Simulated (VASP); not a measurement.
A (110) film of InP (zinc blende) is held to a substrate: both in-plane axes are strained alike, while the normal axis and the ions relax (no surfaces; a periodic cell). The unstrained cell:

```yaml
crystal:
  lattice:
    - [5.81293, 0.00000, 0.00000]
    - [0.00000, 4.12551, 0.00000]
    - [0.00000, 0.00000, 4.12551]
  atoms:
    - { symbol: In, position: [0.00000, 0.00000, 0.00000] }
    - { symbol: In, position: [0.50000, 0.50000, 0.50000] }
    - { symbol: P, position: [0.25000, 0.00000, 0.50000] }
    - { symbol: P, position: [0.75000, 0.50000, 0.00000] }
```

Computed with LDA (Ceperley-Alder, Perdew-Zunger), VASP's LDA PAW potentials (set 64) (plane waves; VASP). The films relaxed at 500 eV, and energies and bands are at 400 eV on a 4×6×6 Γ-centred mesh. The normal strain counts from the row without strain; gaps come from mesh and path in this cell's own zone, into which the crystal's zone is folded, and 0.00 means none. mBJ runs use the same cells.

Unless said otherwise, spin-orbit coupling is left out, though it shifts the bands of the heavy elements here.

```
in-plane strain (%)  strain along the normal (%)  E over the lowest row (meV/atom)  gap, LDA (eV)  gap, mBJ (eV)
-------------------  ---------------------------  --------------------------------  -------------  -------------
-3                                           ___                               ___            ___            ___
-2                                         +1.59                               8.8           0.61           1.76
-1                                         +0.73                               2.3           0.63           1.78
+0                                         +0.00                               0.0           0.59           1.75
+1                                         -0.67                               1.9           0.46           1.62
+2                                         -1.30                               7.9           0.31           1.46
+3                                           ___                               ___            ___            ___
```

### Question
Complete the blanks.

### Answer

- -3, strain along the normal (%): +2.39
- -3, E over the lowest row (meV/atom): 19.6
- -3, gap, LDA (eV): 0.59
- -3, gap, mBJ (eV): 1.73
- +3, strain along the normal (%): -1.87
- +3, E over the lowest row (meV/atom): 18.0
- +3, gap, LDA (eV): 0.16
- +3, gap, mBJ (eV): 1.29

Runs of the series that failed, ran out of time, didn't relax or are held back are left out.

The compound is InP in the zinc blende structure.
